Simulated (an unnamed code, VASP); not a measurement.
# W20N (N/W(100)) in two plane-wave programs, part 2 of 2

Wanted: the spread between two codes on one cell, functional and k mesh. Of the first pair: The cell is taken from a series of runs on this material, whose earlier steps may have relaxed, scaled, displaced or heated it; both programs get it as it stands.

VASP 6.6.1 and the unnamed code.

So far: Starting point; VASP: single point, PBE, pair 1.

**3. The unnamed code: single point, PBE, pair 1**

Level of this step: the unnamed code beside VASP: Kohn-Sham DFT, plane waves, PBE (unnamed code).

The unnamed code runs on its PAW jth soft_2 files.

The same cell, functional, mesh and smearing now go to the unnamed code, which takes its cutoff from its data sets.

Contents of input.yaml:

```yaml
crystal:
  lattice:
    - [6.32, 0.0, 0.0]
    - [0.0, 6.32, 0.0]
    - [0.0, 0.0, 24.886267364]
  atoms:
    - { symbol: W, position: [0.0, 0.0, 0.3616452346] }
    - { symbol: W, position: [0.25, 0.25, 0.4251340647] }
    - { symbol: W, position: [-0.0029577032, -0.0029577032, 0.4888534736] }
    - { symbol: W, position: [0.25, 0.25, 0.5486953812] }
    - { symbol: W, position: [0.0118960875, 0.0118960875, 0.6140738824] }
    - { symbol: W, position: [0.0, 0.5, 0.3616452346] }
    - { symbol: W, position: [0.25, 0.75, 0.4251340647] }
    - { symbol: W, position: [-0.0029577032, 0.5029577032, 0.4888534736] }
    - { symbol: W, position: [0.25, 0.75, 0.5553374259] }
    - { symbol: W, position: [0.0118960875, 0.4881039125, 0.6140738824] }
    - { symbol: W, position: [0.5, 0.0, 0.3616452346] }
    - { symbol: W, position: [0.75, 0.25, 0.4251340647] }
    - { symbol: W, position: [0.5029577032, -0.0029577032, 0.4888534736] }
    - { symbol: W, position: [0.75, 0.25, 0.5553374259] }
    - { symbol: W, position: [0.4881039125, 0.0118960875, 0.6140738824] }
    - { symbol: W, position: [0.5, 0.5, 0.3616452346] }
    - { symbol: W, position: [0.75, 0.75, 0.4251340647] }
    - { symbol: W, position: [0.5029577032, 0.5029577032, 0.4888534736] }
    - { symbol: W, position: [0.75, 0.75, 0.5560382002] }
    - { symbol: W, position: [0.4881039125, 0.4881039125, 0.6140738824] }
    - { symbol: "N", position: [0.25, 0.25, 0.6360637442] }
kpoints:
  mp_grid: { grid: [5, 5, 1] }
hamiltonian:
  xc: pbe
  pseudopotentials: { kind: paw, source: jth }
scf:
  occupations: { method: fermi_dirac, width: 0.1 }
  convergence: { dr2_threshold: 1.0e-08 }
efield:
  axis: 3
  dipole_correction: true
  ramp_position: 0.97
  ramp_width: 0.06
output:
  write_potential: true
  write_density: true
  volumetric_format: npy
```

Command:

```sh
> dft run input.yaml --threads 4 --pin off --max-ram 12288MiB --backend cpu --events-out ev --progress --plain --runs-dir out
```

Numbers of over 12 decimals in the logs are rounded to 6 here.

The log of the run:

```text
Warning: <dir> the checks of this W dataset prove no rule for summing its radial tables, as where they were carried onto another mesh than they were made on, and Gregory's rule is taken, under which a leading mesh point left out moves its sums only by what lay on the interval it spanned. That does not make them correct, and they differ from Quantum ESPRESSO's on this file; a re-export a fraction of a mesh step off can move them. hamiltonian.pseudopotentials.radial_quadrature: simpson_from_first_knot sums it by `pw.x`'s rule; on a PAW file no value gives `pw.x`'s numbers. What more to know: hamiltonian.pseudopotentials.radial_quadrature, in the input reference
Warning: <dir> the checks of this N dataset prove no rule for summing its radial tables, as where they were carried onto another mesh than they were made on, and Gregory's rule is taken, under which a leading mesh point left out moves its sums only by what lay on the interval it spanned. That does not make them correct, and they differ from Quantum ESPRESSO's on this file; a re-export a fraction of a mesh step off can move them. hamiltonian.pseudopotentials.radial_quadrature: simpson_from_first_knot sums it by `pw.x`'s rule; on a PAW file no value gives `pw.x`'s numbers. What more to know: hamiltonian.pseudopotentials.radial_quadrature, in the input reference
Warning: basis.ecutrho_ratio 4 (ecutrho = 5280 eV, dense FFT grid 75×75×300): the grid does not resolve the core-correction charge of N (measure 0.18 e/Å^2.5), W (0.13); warned from 0.08. The energy and each atom's force then go with where the atoms sit on the grid: [figures from the program's tests cut] If this deck is also warned that a cutoff or its ratio is below what is recommended, mend that before anything bel [...]
Engine: dft, aarch64-unknown-linux-gnu
Pseudopotentials: kind: paw
Pseudopotential: W, paw, valence charge 14, recommended cutoff 1290 eV (normal), W.paw
Pseudopotential: N, paw, valence charge 5, recommended cutoff 1320 eV (normal), N.paw
Functional definition: PBE
  parameter kappa = 0.804
  parameter beta = 0.066725
  exchange = pbe_x(kappa = kappa, mu = beta*pi^2/3)
  correlation = pbe_c(beta = beta)
Crystal: 21 atoms, lattice volume = 994.017 Å³
Basis set: ecut = 1320 eV, 108287 PW (Γ)
Bands: 171, of which v1, the nominal top of the filled ones, is band 143 counted from 1 (142 counted from 0)
Symmetry: 8 space group operations
Space group: P4mm (ITA 99), of the structure as read, at distance tolerance 1.0e-4 Å
k-points: 6 of 25
Non-local potential: W, projectors of the file, l = 0: 2, l = 1: 2, l = 2: 2
Non-local potential: N, projectors of the file, l = 0: 2, l = 1: 2
PAW form: soft (Blöchl's): semilocal exchange-correlation on the pseudo side does not see the compensation charge
PAW one-centre angular grid: W, 590 points (default); XC on 131 of its mesh's 977 points in the sphere
PAW one-centre angular grid: N, 110 points (default); XC on 64 Gauss nodes
Initial density: superposition of atomic densities (neutral atoms: chi_scale 0, normalization atom)
Initial wavefunctions: pseudopotential atomic-orbital guess
Functional: x = pbe(κ = 0.804, μ = 0.219515), c = pbe(β = 0.066725)
SCF iter   1: F=—  HF=-207254.885095 eV  |F-HF|=—  |Δ(HF+E_count)|=         —  Δρ=5.00e-2  dr2=1.34e2  ethr=3.10e-3  p=-0.000 e·Å  D=-4.78e-9 V/Å  ΔV_dip=0.00 eV  dr2_dipole=2.86e0  V_vac-E_F(+/−)=6.70/6.70 eV  ⟨swp⟩=7.0  Hψ=4715  notcnv=0
efield: sawtooth ramp at fractional position 0.9700 (set: `efield.ramp_position`, or a place that a band, a saddle search or an elastic batch's reference lends), width 0.0600; the density the first Hamiltonian is built on has a dipole p = -0.000 e·Å; the dipole correction subtracts the counter field D = -4.78e-9 V/Å, which shifts the + side's vacuum level by +0.00 eV against the − side's; the planar-averaged density in the ramp window peaks in size at 1.9e-8 e/Å³
[...]
SCF converged after 14 iterations
an eigenvalue changed by more than its tolerance at an iteration that met the thresholds in force, so the SCF went on 2 times: the last check was not made
the last check of whether an eigenvalue changes by more than its tolerance under the output density was not made (no_room)
Free energy (F): -207240.279214 eV
Harris-Foulkes:  -207240.279214 eV  (|F-HF|=3.78e-10)
Internal energy: -207239.607648 eV  (E = F + TS)
E sigma→0 (E₀):  -207239.943431 eV
Entropy (-TS):   -0.671566 eV (-31.979 meV/atom)
Fermi energy:    4.289865 eV
Dipole field:    D = 0.008420 V/Å  (p = 0.046254 e·Å, saw-weighted, corrected)
Work function:   Φ+ = 4.0433 eV   Φ− = 4.2528 eV
Levels:          The Fermi level and band energies are counted from a zero that moves with the ramp; work functions are not
--- Per-component energies (eV) ---
  E_band       = -6740.492561
  E_kinetic    = 3850.082299
  E_local      = -366040.196085  (includes V_loc(G=0)·N_el)
  E_nonlocal   = 5538.807333
  E_hartree    = 179997.366062
  E_xc         = -4220.036156
  E_vxc        = -2364.560655  (∫ρ·V_xc dr)
  E_paw        = -173058.339604  (= ΣΔE_a)
  E_vpaw       = -7719.877962  (= ΣTr[D̂ρ^β])
  E_aug_tail   = -0.000289  (compensation charges beyond the density's cutoff)
  E_efield     = 0.000195  (sawtooth field / dipole correction)
  E_vefield    = 0.520143  (∫n·V_field dr)
  E_ewald      = 146692.708597
  E_smearing   = -0.671566  (= −TS)
  E_closure    = 0.000000  (closes the sum)
  Σ components = -207240.279214   (vs F -207240.279214, Δ=0.00e0)
--- Band table (eV; the first three rows and the last of 6) ---
  k-point 0: bands = [... 139 lower, 4.1072, 4.3021, 4.3021, 4.3264, 4.4206, 4.5829, 4.5829, 4.9331, ... 24 higher]
  k-point 1: bands = [... 139 lower, 4.0827, 4.2051, 4.3276, 4.4059, 4.4423, 4.6494, 4.6511, 4.8653, ... 24 higher]
  k-point 2: bands = [... 139 lower, 3.7388, 4.2254, 4.3327, 4.5159, 4.6676, 4.6867, 4.7239, 4.8495, ... 24 higher]
  k-point 5: bands = [... 139 lower, 3.9552, 4.0386, 4.0474, 4.1055, 4.1240, 4.2050, 4.3325, 4.3447, ... 24 higher]
```

Run time: 7.4 min. Hardware: 4 threads of Arm Neoverse V1, shared host; peak memory 10 GiB.

**4. Comparison**

Known differences besides the potentials themselves: the data sets hold 285 valence electrons in the unnamed code (on its PAW jth soft_2 files) and 125 in VASP; the cutoff is 1320 eV in the unnamed code and 520 eV in VASP. Total energies have different zeros and are not compared.

Compared:

| quantity | unnamed code | VASP | difference |
| --- | --- | --- | --- |
| work function, lower of the two faces (eV) | 4.04 | 4.06 | -0.02 |
| work function, higher of the two faces (eV) | 4.25 | 4.27 | -0.01 |

Where the cell holds vacuum, a pressure given here is an average over it and none of the material.

**5. The unnamed code: relaxation, PBE**

The two programs are compared at the cell with which this relaxation starts, whose forces are those of its first step. This pair takes another composition, W10N, with 22 atoms.

The structure compared here is the start of the unnamed-code relaxation; VASP solves that cell, so the two are compared at the walk's first step.

Contents of input.yaml:

```yaml
crystal:
  lattice:
    - [6.32, 0.0, 0.0]
    - [0.0, 6.32, 0.0]
    - [0.0, 0.0, 24.886267364]
  atoms:
    - { symbol: W, position: [0.0, 0.0, 0.3616452346] }
    - { symbol: W, position: [0.25, 0.25, 0.4251340647] }
    - { symbol: W, position: [0.0, 0.0, 0.488499913] }
    - { symbol: W, position: [0.25, 0.25, 0.554531112] }
    - { symbol: W, position: [0.0, 0.0, 0.6118188984] }
    - { symbol: W, position: [0.0, 0.5, 0.3616452346] }
    - { symbol: W, position: [0.25, 0.75, 0.4251340647] }
    - { symbol: W, position: [0.0, 0.5, 0.488499913] }
    - { symbol: W, position: [0.25, 0.75, 0.554531112] }
    - { symbol: W, position: [0.0, 0.5, 0.6118188984] }
    - { symbol: W, position: [0.5, 0.0, 0.3616452346] }
    - { symbol: W, position: [0.75, 0.25, 0.4251340647] }
    - { symbol: W, position: [0.5, 0.0, 0.488499913] }
    - { symbol: W, position: [0.75, 0.25, 0.554531112] }
    - { symbol: W, position: [0.5, 0.0, 0.6118188984] }
    - { symbol: W, position: [0.5, 0.5, 0.3616452346] }
    - { symbol: W, position: [0.75, 0.75, 0.4251340647] }
    - { symbol: W, position: [0.5, 0.5, 0.488499913] }
    - { symbol: W, position: [0.75, 0.75, 0.554531112] }
    - { symbol: W, position: [0.5, 0.5, 0.6118188984] }
    - { symbol: "N", position: [0.25, 0.25, 0.6383547654] }
    - { symbol: "N", position: [0.75, 0.75, 0.6383547654] }
kpoints:
  mp_grid: { grid: [5, 5, 1] }
hamiltonian:
  xc: pbe
scf:
  occupations: { method: fermi_dirac, width: 0.1 }
  convergence: { dr2_threshold: 1.0e-08 }
efield:
  axis: 3
  dipole_correction: true
  ramp_position: 0.97
  ramp_width: 0.06
relax:
  f_tol: 0.02
  max_steps: 60
  constraints: [{ sites: [0, 1, 5, 6, 10, 11, 15, 16] }]
output:
  bader: true
  dos: { projected: true, e_range: [-8, 4] }
  write_potential: true
  write_density: true
  volumetric_format: npy
```

The log of the run:

```text
[...]
Crystal: 22 atoms, lattice volume = 994.017 Å³
Basis set: ecut = 420 eV, 19471 PW (Γ), exchange–correlation on 90×90×360 points (8 copies of the dense FFT grid, shifted against one another)
Bands: 174, of which v1, the nominal top of the filled ones, is band 145 counted from 1 (144 counted from 0)
Symmetry: 16 space group operations
[...]
k-points: 6 of 25
[...]
- { symbol: N, position: [0.750000, 0.750000, 0.635292] }
--- Bader charges: 22 sites ---
  site symbol  charge [e]  shift [e]
     0      W     -0.0898     0.0000
     1      W      0.0888     0.0000
     2      W      0.0579     0.0000
     3      W      0.2688     0.0004
     4      W      0.4920     0.0011
     5      W     -0.0898     0.0000
     6      W      0.0727     0.0000
     7      W      0.0578     0.0000
[...]
18      W      0.2687     0.0004
    19      W      0.4919     0.0011
    20      N     -1.5053     0.0026
    21      N     -1.5053     0.0026
  estimated error of the sums over rays = 8.5e-4 e
```

Wall time 5.7 min (4 threads of Arm Neoverse V1, shared host); peak memory 3.7 GiB.

**6. VASP: single point, PBE, start cell, pair 2**

The same cell, functional, mesh and smearing now go to VASP, with its own data sets.

Contents of INCAR:

```
SYSTEM = W10N
PREC = Accurate
ENCUT = 520
EDIFF = 1E-06
NELM = 120
ISMEAR = -1
SIGMA = 0.1
LREAL = .FALSE.
ALGO = Normal
GGA = PE
NBANDS = 87
LASPH = .TRUE.
LORBIT = 11
LWAVE = .FALSE.
LCHARG = .FALSE.
ISIF = 2
LDIPOL = .TRUE.
IDIPOL = 3
DIPOL = 0.5 0.5 0.503
LVHAR = .TRUE.
GGA_COMPAT = .FALSE.
NELMDL = -8
KPAR = 4
```

Contents of POSCAR:

```
W10N
1.0
    6.3200000000      0.0000000000      0.0000000000
    0.0000000000      6.3200000000      0.0000000000
    0.0000000000      0.0000000000     24.8862673640
W N
20 2
Direct
    0.0000000000      1.0000000000      0.3616452346
    0.2500000000      0.2500000000      0.4251340647
    0.0000000000      1.0000000000      0.4884998952
    0.2500000000      0.2500000000      0.5545311315
    0.0000000000      1.0000000000      0.6118189111
    0.0000000000      0.5000000000      0.3616452346
    0.2500000000      0.7500000000      0.4251340647
    0.0000000000      0.5000000000      0.4884998952
    0.2500000000      0.7500000000      0.5545311315
    0.0000000000      0.5000000000      0.6118189111
    0.5000000000      1.0000000000      0.3616452346
    0.7500000000      0.2500000000      0.4251340647
    0.5000000000      1.0000000000      0.4884998952
    0.7500000000      0.2500000000      0.5545311315
    0.5000000000      1.0000000000      0.6118189111
    0.5000000000      0.5000000000      0.3616452346
    0.7500000000      0.7500000000      0.4251340647
    0.5000000000      0.5000000000      0.4884998952
    0.7500000000      0.7500000000      0.5545311315
    0.5000000000      0.5000000000      0.6118189111
    0.2500000000      0.2500000000      0.6383547507
    0.7500000000      0.7500000000      0.6383547507
```

Contents of KPOINTS:

```
Automatic mesh
0
Gamma
5 5 1
0 0 0
```

PAW data sets: W and N (PBE family, release 64).

Command:

```sh
> mpirun -np 4 vasp_std
```

The log of the run:

```text
[banner, memory and clock lines left out]
running    4 mpi-ranks, on    1 nodes
[...]
[... a notice as in an earlier step ...]

 LDA part: xc-table for (Slater+PW92), standard interpolation
 POSCAR, INCAR and KPOINTS ok, starting setup
[...]
entering main loop
       N       E                     dE             d eps       ncg     rms          rms(c)
DAV:   1     0.742700534818E+03    0.74270E+03   -0.47645E+04  1044   0.118E+03
DAV:   2    -0.158848487351E+03   -0.90155E+03   -0.83753E+03  1472   0.260E+02
DAV:   3    -0.274409934661E+03   -0.11556E+03   -0.11137E+03  1313   0.917E+01
DAV:   4    -0.283052382376E+03   -0.86424E+01   -0.84277E+01  1680   0.217E+01
[...]
DAV:  36    -0.260606552678E+03   -0.11941E-04   -0.98721E-07   904   0.164E-03    0.122E-03
DAV:  37    -0.260606556327E+03   -0.36488E-05   -0.43901E-07   904   0.121E-03    0.983E-04
DAV:  38    -0.260606557105E+03   -0.77798E-06   -0.11753E-07   696   0.928E-04
   1 F= -.26060656E+03 E0= -.26032670E+03  d E =-.559710E+00
```

Parts of OUTCAR (step 6):

```text
  Total      -31.6826540    -31.6826540     -0.4826680     -0.0000000      0.0000000      0.0000000
  in kB      -51.0667498    -51.0667498     -0.7779741     -0.0000000      0.0000000      0.0000000
  external PRESSURE =     -34.3038246 kB  Pullay stress =       0.0000000 kB

 POSITION                                       TOTAL-FORCE (eV/Angst)
 -----------------------------------------------------------------------------------
      0.00000      0.00000      9.00000        -0.000000      0.000000      1.468028
      1.58000      1.58000     10.58000         0.000000      0.000000     -1.371745
      0.00000      0.00000     12.15694         0.000000      0.000000     -0.071111
      1.58000      1.58000     13.80021         0.000000      0.000000     -4.085334
      0.00000      0.00000     15.22589         0.000000      0.000000      2.211795
      0.00000      3.16000      9.00000         0.000000      0.000000      1.468028
      1.58000      4.74000     10.58000         0.000000      0.000000     -1.015559
      0.00000      3.16000     12.15694         0.000000      0.000000     -0.071111
      1.58000      4.74000     13.80021         0.000000      0.000000     -0.612626
      0.00000      3.16000     15.22589         0.000000      0.000000      2.211795
      3.16000      0.00000      9.00000        -0.000000     -0.000000      1.468028
      4.74000      1.58000     10.58000         0.000000      0.000000     -1.015559
      3.16000      0.00000     12.15694         0.000000      0.000000     -0.071111
      4.74000      1.58000     13.80021         0.000000      0.000000     -0.612626
[...]
-----------------------------------------------------------------------------------
    total drift:                                0.000000      0.000000      0.000706

  FREE ENERGIE OF THE ION-ELECTRON SYSTEM (eV)
  ---------------------------------------------------
  free  energy   TOTEN  =      -260.6065571047 eV

  energy  without entropy=     -260.0468474194  energy(sigma->0) =     -260.32670226

[... 1 part as in an earlier step ...]

[... 2 further parts left out ...]
[key lines of the parts left out:]
E-fermi :   0.0135
```

**7. Differences**

What differs besides the data sets and the points named for the pairs above, as far as they apply: the data sets hold 290 valence electrons in the unnamed code (on its default PAW (the set named soft_2) files) and 130 in VASP; the cutoff is 420 eV in the unnamed code and 520 eV in VASP. Total energies have different zeros and are not compared.

Forces on 7 of the 22 atoms, those with the largest forces and the largest differences (eV/Å; atoms numbered as in POSCAR):

| atom | unnamed code x, y, z | VASP x, y, z |
| --- | --- | --- |
| W4 | 0.000, 0.000, -4.146 | 0.000, 0.000, -4.085 |
| W5 | 0.000, 0.000, 2.503 | 0.000, 0.000, 2.212 |
| W10 | 0.000, 0.000, 2.503 | 0.000, 0.000, 2.212 |
| W11 | 0.000, 0.000, 1.238 | 0.000, 0.000, 1.468 |
| W15 | 0.000, 0.000, 2.503 | 0.000, 0.000, 2.212 |
| W19 | 0.000, 0.000, -4.146 | 0.000, 0.000, -4.085 |
| W20 | 0.000, 0.000, 2.503 | 0.000, 0.000, 2.212 |

The forces differ by 95 meV/Å r.m.s., which is 9.4 % of the r.m.s. force of 1.017 eV/Å (both taken over all components). Where the cell holds vacuum, a pressure given here is an average over it and none of the material.

**8. What the set-up changes**

Further runs change the set-up of one program: the unnamed code's method, potentials or start, or VASP's data sets, cutoff or form of LDA. The table gives that difference for each run.

| run | r.m.s. force difference (meV/Å) |
| --- | --- |
| as above | 95 |
| VASP with the data sets W_sv and N | 24 |

**9. Outcome**

| Item | Value |
| --- | --- |
| difference in work function, lower of the two faces (single point, PBE, pair 1) | -0.016 eV |
| r.m.s. force difference (single point, PBE, start cell, pair 2) | 9.4 % of the r.m.s. force |

The r.m.s. force difference is 9.4 % of the r.m.s. force (single point, PBE, start cell, pair 2), beyond the 3 % picked in this series as the mark of a large difference. The data sets hold unlike numbers of valence electrons (285 in the unnamed code and 125 in VASP and 290 in the unnamed code and 130 in VASP), so part of the differences may come from the potentials. Single point, PBE, start cell, pair 2, VASP with the data sets W_sv and N: r.m.s. force difference goes from 95 to 24 meV/Å. Such differences can come from data sets, numerical settings and the points named under the comparisons, not from the functional's error against experiment.

[Lines on the potential files, build, host, timing and source positions are cut from VASP's logs without a mark.]

[Logs are printed without paths, hosts, clocks, repeated set-up lines and the standing remarks that a program may print on its own settings, such as how far it seeks lower states.]

[Hosts, paths, dates, database ids (printed as entryN), source tags and the programs' standing remarks are cut or masked in the printed files.]

[VASP runs that did not converge can be left out without a line of their own.]
